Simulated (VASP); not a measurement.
Computed with PBE GGA, VASP's PBE PAW potentials (set 64) (plane waves; VASP 6.6.1).

A VASP calculation is set up with these files.

File POSCAR:
```
Pt, (111) planes slid
40.7378340
  0.0680413937   0.0000000000   0.0000000000
 -0.0340206846   0.0589255678   0.0000000000
  0.0212629371   0.0122761559   0.5000000000
Pt
9
Cart
 -0.0000000170  -0.0000000098   0.0000500000
  0.0340207306   0.0196418334   0.0556055000
 -0.0000000176   0.0392837355   0.1111610000
 -0.0000000471   0.0000000109   0.1667165000
  0.0340207005   0.0196418541   0.2222720000
  0.0000000076   0.0392837096   0.2778280000
  0.0000000461  -0.0000000150   0.3333835000
  0.0340207256   0.0196418282   0.3889390000
 -0.0000000225   0.0392837303   0.4444945000
```

**KPOINTS**
```
Automatic
0
G
  14 14 2
0 0 0
```

INCAR:
```
ALGO=Normal
EDIFF=1E-5
EDIFFG=-0.03
ENCUT=400
GGA=PE
IBRION=2
ISIF=2
ISMEAR=1
LASPH=T
LCHARG=F
LMAXMIX=6
LREAL=Auto
LWAVE=T
NELM=100
NELMIN=4
NSW=0
PREC=Normal
SIGMA=0.1
SYMPREC=1E-4
SYSTEM=Pt, (111) planes slid
```

POTCAR, in this order: Pt (PBE.64 set). Program: vasp_std.

Output of the run:

File OSZICAR:
```
       N       E                     dE             d eps       ncg     rms          rms(c)
DAV:   1     0.506536546103E+03    0.50654E+03   -0.39340E+04 12512   0.130E+03
DAV:   2    -0.383575000293E+02   -0.54489E+03   -0.51923E+03 13738   0.313E+02
DAV:   3    -0.576634480447E+02   -0.19306E+02   -0.18326E+02 13732   0.554E+01
DAV:   4    -0.579858458176E+02   -0.32240E+00   -0.32083E+00 13522   0.701E+00
DAV:   5    -0.579919455814E+02   -0.60998E-02   -0.60983E-02 13666   0.889E-01    0.390E+01
DAV:   6    -0.550012721852E+02    0.29907E+01   -0.65329E+00 12702   0.127E+01    0.207E+01
DAV:   7    -0.548587136010E+02    0.14256E+00   -0.26423E+00 13622   0.837E+00    0.754E+00
DAV:   8    -0.562441687844E+02   -0.13855E+01   -0.54881E+00 14794   0.151E+01    0.157E+01
DAV:   9    -0.573403258733E+02   -0.10962E+01   -0.21240E+01 17268   0.214E+01    0.175E+01
DAV:  10    -0.546586345272E+02    0.26817E+01   -0.67137E+00 15044   0.133E+01    0.388E+00
DAV:  11    -0.546265249507E+02    0.32110E-01   -0.42036E-01 13492   0.373E+00    0.239E+00
DAV:  12    -0.546053755797E+02    0.21149E-01   -0.65665E-02 13604   0.160E+00    0.831E-01
DAV:  13    -0.546051922479E+02    0.18333E-03   -0.34332E-03 13396   0.299E-01    0.692E-01
DAV:  14    -0.546049285437E+02    0.26370E-03   -0.20715E-03 13260   0.286E-01    0.579E-01
DAV:  15    -0.546048323506E+02    0.96193E-04   -0.98381E-04 13206   0.192E-01    0.365E-01
DAV:  16    -0.546044883045E+02    0.34405E-03   -0.12755E-03 13722   0.184E-01    0.730E-02
DAV:  17    -0.546045078738E+02   -0.19569E-04   -0.70186E-05 11386   0.429E-02    0.816E-02
DAV:  18    -0.546044831294E+02    0.24744E-04   -0.12903E-04 10310   0.572E-02    0.217E-02
DAV:  19    -0.546044827465E+02    0.38286E-06   -0.57022E-06  6480   0.139E-02
   1 F= -.54604483E+02 E0= -.54604080E+02  d E =-.120824E-02
```

**OUTCAR**
```
------------------------ aborting loop because EDIFF is reached ----------------------------------------
  FORCE on cell =-STRESS in cart. coord.  units (eV):
  Direction    XX          YY          ZZ          XY          YZ          ZX
  --------------------------------------------------------------------------------------
  Total        7.8569421      8.0772005     10.2718531     -0.1907494      0.0895605      0.1551236
  in kB       92.8802445     95.4840127    121.4279319     -2.2549297      1.0587330      1.8337822
  external PRESSURE =     103.2640630 kB  Pullay stress =       0.0000000 kB
  volume of cell :      135.53
      direct lattice vectors                 reciprocal lattice vectors
     2.771859000  0.000000000  0.000000000     0.360768712  0.208289864 -0.020456002
    -1.385929000  2.400500000  0.000000000     0.000000000  0.416579879 -0.010227999
     0.866206000  0.500104000 20.368917000     0.000000000  0.000000000  0.049094412
 POSITION                                       TOTAL-FORCE (eV/Angst)
 -----------------------------------------------------------------------------------
      1.38593      2.40050      0.00204        -0.132770     -0.076655      0.426012
      1.38593      0.80017      2.26525         0.088543      0.051120      0.170530
     -0.00000      1.60033      4.52846        -0.006218     -0.003590     -0.018134
      1.38593      2.40050      6.79167         0.001331      0.000768     -0.001861
      1.38593      0.80017      9.05488         0.000000      0.000000      0.000000
      0.00000      1.60033     11.31811        -0.001331     -0.000768      0.001861
      1.38593      2.40050     13.58132         0.006218      0.003590      0.018134
      1.38593      0.80017     15.84453        -0.088543     -0.051120     -0.170530
      2.77186      1.60033     18.10774         0.132770      0.076655     -0.426012
 -----------------------------------------------------------------------------------
    total drift:                               -0.001396     -0.000794      0.002618
  FREE ENERGIE OF THE ION-ELECTRON SYSTEM (eV)
  ---------------------------------------------------
  free  energy   TOTEN  =       -54.6044827465 eV

  energy  without entropy=      -54.6032745033  energy(sigma->0) =      -54.60408000
```
(Selected blocks of OUTCAR.)

File OUTCAR:
```
 val. band max:       11.2785443520   @ k =   0.0000   0.0000   0.0000

 cond. band min:      11.2819009816   @ k =   0.2143   0.0000  -0.0000


 Fermi energy:        11.2809393629

 k-point     1 :       0.0000    0.0000    0.0000
  band No.  band energies     occupation
      1       1.0604      2.00000
      2       1.5471      2.00000
      3       1.5506      2.00000
      4       2.7796      2.00000
      5       2.7854      2.00000
      6       3.7808      2.00000
      7       3.7830      2.00000
      8       3.9524      2.00000
      9       3.9560      2.00000
     10       6.8355      2.00000
     11       7.0435      2.00000
     12       7.1785      2.00000
     13       7.2789      2.00000
     14       7.4363      2.00000
     15       7.4502      2.00000
     16       7.4553      2.00000
     17       7.4737      2.00000
     18       7.5239      2.00000
     19       7.5476      2.00000
     20       7.5527      2.00000
     21       7.6130      2.00000
     22       7.6266      2.00000
     23       7.6339      2.00000
     24       7.6810      2.00000
     25       7.7063      2.00000
     26       7.7783      2.00000
     27       7.8001      2.00000
     28       7.8227      2.00000
     29       7.8424      2.00000
     30       7.8524      2.00000
     31       7.9032      2.00000
     32       8.0970      2.00000
     33       8.0982      2.00000
     34       8.1562      2.00000
     35       8.8047      2.00000
     36       9.5669      2.00000
     37       9.5826      2.00000
     38       9.5869      2.00000
     39       9.6202      2.00000
     40       9.6263      2.00000
     41       9.6366      2.00000
     42       9.7081      2.00000
     43       9.8155      2.00000
     44       9.9657      2.00000
     45      10.1198      2.00000
     46      10.2555      2.00000
     47      10.2671      2.00000
     48      10.4771      2.00000
     49      10.5964      2.00000
     50      10.7710      2.00000
     51      10.9391      2.00001
...
```

Unless said otherwise, spin-orbit coupling is left out, though it shifts the bands of the heavy elements here.

The cell is a supercell, built from Pt (fcc). VASP warned that the highest band is occupied, so more bands are needed.
